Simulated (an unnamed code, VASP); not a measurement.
# Cross-check of Si7Mo4S8O14 (amorphous SiO2 against MoS2, 9.1 A) between VASP and the unnamed code, part 2 of 2

Wanted: the spread between two codes on one cell, functional and k mesh. Of the first pair: The structure shown is the start of the unnamed-code relaxation below; VASP solves that cell, so the two are compared at the walk's first step.

VASP 6.6.1 and the unnamed code.

So far. Step 3 (VASP: single point, PBE with D3(BJ), start cell, pair 1): The run ends at a pressure of -0.82 GPa, with forces up to 2.1 eV/Å.

### Step 4. Differences

Known differences besides the potentials themselves: the cutoff is 420 eV in the unnamed code and 520 eV in VASP (PREC = Accurate, projectors in real space). Total energies have different zeros and are not compared.

Forces on 9 of the 99 atoms, those with the largest forces and the largest differences (eV/Å; atoms numbered as in POSCAR):

```
atom         unnamed x, y, z            VASP x, y, z
Si40   -0.807, -0.605, 1.800   -0.811, -0.616, 1.849
Si43    1.117, -0.168, 0.064    1.197, -0.072, 0.061
Si44     0.771, 0.849, 0.327     0.800, 0.859, 0.305
Si50  -0.195, -0.404, -0.297  -0.309, -0.536, -0.349
 O70     0.098, 0.162, 1.162     0.122, 0.212, 1.371
 O72  -0.612, -0.673, -1.341  -0.612, -0.680, -1.378
 O74    1.707, -0.611, 0.217    1.745, -0.618, 0.228
 O78    0.295, 0.265, -0.774    0.386, 0.373, -0.957
 O92   -0.979, 1.570, -0.386   -0.993, 1.616, -0.388
```

The forces differ by 32 meV/Å r.m.s., which is 9.7 % of the r.m.s. force of 0.328 eV/Å (both taken over all components).

### Step 5. The unnamed code: relaxation, PBE with D3(BJ)

This run makes the geometry at which the two programs are then compared. The cell compared in this pair holds 1642.99 Å³, against 1702.10 Å³ for the pair before.

The structure compared here is the end of the unnamed-code relaxation.

This is the run of step 2 again, met here at its other cell.

### Step 6. VASP: single point, PBE with D3(BJ), cell relaxed in part, pair 2

The same cell, functional, mesh and smearing now go to VASP, with its own data sets.

INCAR

```
SYSTEM = Si7Mo4S8O14
PREC = Accurate
ENCUT = 600
EDIFF = 1E-06
NELM = 120
ISMEAR = -1
SIGMA = 0.025
LREAL = Auto
ALGO = Normal
GGA = PE
IVDW = 12
NBANDS = 400
LASPH = .TRUE.
LORBIT = 11
LWAVE = .FALSE.
LCHARG = .FALSE.
ISIF = 2
GGA_COMPAT = .FALSE.
EFERMI = MIDGAP
NCORE = 2
```

POSCAR

```
Si7Mo4S8O14
1.0
    9.5400000000      0.0000000000      0.0000000000
    0.0000000000     11.0158400000      0.0000000000
    0.0000000000      0.0000000000     15.6339450000
Mo S Si O
12 24 21 42
Direct
    0.9618100000      0.9579300000      0.1529800000
    0.1272500000      0.2070000000      0.1487700000
    0.9611300000      0.4574900000      0.1515300000
    0.1303300000      0.7059000000      0.1520500000
    0.2942300000      0.9570000000      0.1512600000
    0.4601800000      0.2077800000      0.1517400000
    0.2952200000      0.4562000000      0.1502300000
    0.4610900000      0.7066200000      0.1511500000
    0.6273800000      0.9573100000      0.1540900000
    0.7938900000      0.2071400000      0.1514800000
    0.6275100000      0.4568900000      0.1520700000
    0.7947100000      0.7057600000      0.1541300000
    0.1295200000      0.0428100000      0.2500200000
    0.1274300000      0.0382000000      0.0515100000
    0.9622000000      0.2898400000      0.2506600000
    0.9587700000      0.2911800000      0.0509200000
    0.1304500000      0.5373200000      0.2505400000
    0.1279000000      0.5398100000      0.0512300000
    0.9654500000      0.7889300000      0.2521000000
    0.9610000000      0.7892800000      0.0540700000
    0.4589600000      0.0411900000      0.2523800000
    0.4622000000      0.0400700000      0.0528600000
    0.2910500000      0.2894400000      0.2491100000
    0.2954300000      0.2894000000      0.0497000000
    0.4599900000      0.5396500000      0.2507400000
    0.4624100000      0.5396000000      0.0509000000
    0.2961400000      0.7898000000      0.2511800000
    0.2944600000      0.7899500000      0.0512100000
    0.7950200000      0.0414000000      0.2527600000
    0.7924900000      0.0384100000      0.0541600000
[... 63 atom lines left out ...]
    0.7086200000      0.1870000000      0.5911800000
    0.0486600000      0.6644300000      0.4258100000
    0.5380900000      0.8215300000      0.4389900000
    0.2252200000      0.2464000000      0.4756800000
    0.4891700000      0.1825800000      0.4839200000
    0.2073400000      0.3063800000      0.6392100000
```

KPOINTS

```
Automatic mesh
0
Gamma
1 1 1
0 0 0
```

The projector-augmented-wave data sets are Mo_sv, S, Si and O (PBE family, release 64).

On the command line:

```bash
mpirun -np 8 vasp_gam
```

Numbers of over 12 decimals in the logs are rounded to 6 here.

The log of the run:

```text
[... set-up lines as in an earlier step ...]
 entering main loop
       N       E                     dE             d eps       ncg     rms          rms(c)
DAV:   1     0.729536107803E+04    0.72954E+04   -0.42151E+05   856   0.178E+03
DAV:   2    -0.141043636409E+03   -0.74364E+04   -0.71552E+04   944   0.423E+02
DAV:   3    -0.799682922352E+03   -0.65864E+03   -0.64865E+03   952   0.123E+02
DAV:   4    -0.819211908805E+03   -0.19529E+02   -0.19356E+02   936   0.216E+01
[...]
DAV:  22    -0.736683768548E+03    0.60488E-05   -0.15740E-05   952   0.127E-02    0.992E-03
DAV:  23    -0.736683767173E+03    0.13749E-05   -0.62721E-06   848   0.633E-03    0.734E-03
DAV:  24    -0.736683766592E+03    0.58052E-06   -0.29131E-06   744   0.491E-03
   1 F= -.75834993E+03 E0= -.75834993E+03  d E =-.594003E-07
```

Parts of OUTCAR (step 6):

```text
  FREE ENERGIE OF THE ION-ELECTRON SYSTEM (eV)
  ---------------------------------------------------
  free  energy   TOTEN  =      -758.3499291653 eV

  energy  without entropy=     -758.3499291059  energy(sigma->0) =     -758.34992914

[... 1 part as in an earlier step ...]
```

The run ends at a pressure of -1.52 GPa, with forces up to 0.19 eV/Å.

### Step 7. Differences

What differs besides the data sets and the points named for the pairs above, as far as they apply: the cutoff is 420 eV in the unnamed code and 600 eV in VASP (PREC = Accurate, projectors in real space). Total energies have different zeros and are not compared.

The two programs side by side:

```
              quantity  unnamed  VASP  difference
        pressure (GPa)   -1.45  -1.52       +0.07
gap on the k mesh (eV)   0.851  0.878      -0.027
```

Forces on 7 of the 99 atoms, those with the largest forces and the largest differences (eV/Å; atoms numbered as in POSCAR):

```
atom        unnamed x, y, z            VASP x, y, z
Si39  0.005, -0.007, -0.001    0.007, -0.086, 0.059
Si43  -0.010, -0.003, 0.006    0.008, 0.097, -0.001
Si48  -0.001, 0.006, -0.006   -0.098, -0.008, 0.009
Si50  -0.007, 0.000, -0.008  -0.101, -0.117, -0.108
 O67    0.000, 0.003, 0.000    0.034, 0.073, -0.118
 O70   -0.002, 0.001, 0.002     0.011, 0.027, 0.171
 O78   0.008, -0.002, 0.000    0.085, 0.113, -0.113
```

The forces differ by 28 meV/Å r.m.s., where the r.m.s. force is 0.004 eV/Å in the unnamed code and 0.029 eV/Å in VASP: the atoms lie near their places of rest in the unnamed code, so a percentage would say little (all taken over all components). A gap on the mesh is an upper bound, since the band edges may lie between its points.

### Step 8. Summary of results

```
r.m.s. force difference (single point, PBE with D3(BJ), start cell, pair 1)           : 9.7 % of the r.m.s. force
r.m.s. force difference (single point, PBE with D3(BJ), cell relaxed in part, pair 2) : 28 meV/Å
```

What this shows: The r.m.s. force difference is 9.7 % of the r.m.s. force (single point, PBE with D3(BJ), start cell, pair 1), beyond the 3 % picked in this series as the mark of a large difference. What causes the difference of the single point, PBE with D3(BJ), start cell, pair 1 pair stays open here. What causes the difference of the single point, PBE with D3(BJ), cell relaxed in part, pair 2 pair stays open here. Such differences can come from data sets, numerical settings and the points named under the comparisons, not from the functional's error against experiment.

[Lines on the potential files, build, host, timing and source positions are cut from VASP's logs without a mark.]

[Logs are printed without paths, hosts, clocks, repeated set-up lines and the standing remarks that a program may print on its own settings, such as how far it seeks lower states.]

[Hosts, paths, dates, database ids (printed as entryN), source tags and the programs' standing remarks are cut or masked in the printed files.]

[VASP runs that did not converge can be left out without a line of their own.]
